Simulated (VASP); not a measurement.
VASP runs on YSi2 (space group C2/c) share one base input (PBEsol GGA, plane waves, VASP's PBE PAW potentials (set 64)) and change the settings named in each case.

KPOINTS:
```
Automatic mesh
0
Gamma
7 7 4
0 0 0
```

**INCAR**
```
SYSTEM = YSi2
PREC = Accurate
ENCUT = 300
EDIFF = 1E-6
NELM = 100
ALGO = Normal
LREAL = .FALSE.
LASPH = .TRUE.
ISMEAR = 0
SIGMA = 0.136
GGA = PS
LMAXMIX = 4
LWAVE = .FALSE.
LCHARG = .FALSE.
ISIF = 2
```

### POSCAR
```
YSi2
1
    2.7946040000    -2.7934050000     0.0000000000
    2.7946040000     2.7934050000     0.0000000000
   -2.6914060000     0.0000000000     7.2819870000
Y Si
2 4
Direct
  0.6255400000   0.3744600000   0.7500000000
  0.3744600000   0.6255400000   0.2500000000
  0.0429900000   0.7914100000   0.5851300000
  0.9570100000   0.2085900000   0.4148700000
  0.2085900000   0.9570100000   0.9148700000
  0.7914100000   0.0429900000   0.0851300000
```

POTCAR, in this order: Y_sv Si (PBE.64 set). Program: vasp_std.

```
change                                                                                                                                                              E (eV/atom)  P (GPa)  largest force (eV/Å)  −TS (eV)
------------------------------------------------------------------------------------------------------------------------------------------------------------------  -----------  -------  --------------------  --------
base run                                                                                                                                                                -6.7297    -1.22                 0.128   -0.0256
GGA removed, POTCAR Y_sv Si (LDA.64 set)                                                                                                                                -6.9164    -3.39                 0.118   -0.0256
GGA_COMPAT = .FALSE., LNONCOLLINEAR = .TRUE., LSORBIT = .TRUE., MAGMOM = 0.0 0.0 0.0 0.0 0.0 0.0 0.0 0.0 0.0 0.0 0.0 0.0 0.0 0.0 0.0 0.0 0.0 0.0, program vasp_ncl          ___      ___                   ___       ___
KPOINTS 1×1×1 Γ-centred mesh                                                                                                                                                ___      ___                   ___       ___
```

### Question
Some entries are withheld; supply them.

### Answer

- GGA_COMPAT = .FALSE., LNONCOLLINEAR = .TRUE., LSORBIT = .TRUE., MAGMOM = 0.0 0.0 0.0 0.0 0.0 0.0 0.0 0.0 0.0 0.0 0.0 0.0 0.0 0.0 0.0 0.0 0.0 0.0, program vasp_ncl, E (eV/atom): -6.7460
- GGA_COMPAT = .FALSE., LNONCOLLINEAR = .TRUE., LSORBIT = .TRUE., MAGMOM = 0.0 0.0 0.0 0.0 0.0 0.0 0.0 0.0 0.0 0.0 0.0 0.0 0.0 0.0 0.0 0.0 0.0 0.0, program vasp_ncl, P (GPa): -1.22
- GGA_COMPAT = .FALSE., LNONCOLLINEAR = .TRUE., LSORBIT = .TRUE., MAGMOM = 0.0 0.0 0.0 0.0 0.0 0.0 0.0 0.0 0.0 0.0 0.0 0.0 0.0 0.0 0.0 0.0 0.0 0.0, program vasp_ncl, largest force (eV/Å): 0.128
- GGA_COMPAT = .FALSE., LNONCOLLINEAR = .TRUE., LSORBIT = .TRUE., MAGMOM = 0.0 0.0 0.0 0.0 0.0 0.0 0.0 0.0 0.0 0.0 0.0 0.0 0.0 0.0 0.0 0.0 0.0 0.0, program vasp_ncl, −TS (eV): -0.0256
- KPOINTS 1×1×1 Γ-centred mesh, E (eV/atom): -5.2346
- KPOINTS 1×1×1 Γ-centred mesh, P (GPa): 7.48
- KPOINTS 1×1×1 Γ-centred mesh, largest force (eV/Å): 3.211
- KPOINTS 1×1×1 Γ-centred mesh, −TS (eV): -0.0047

Energies of different potentials or functionals have different zeros.

The structure comes from a computed database's YSi2 entry; how it stands against other phases isn't given here. The cell was not relaxed at this level.
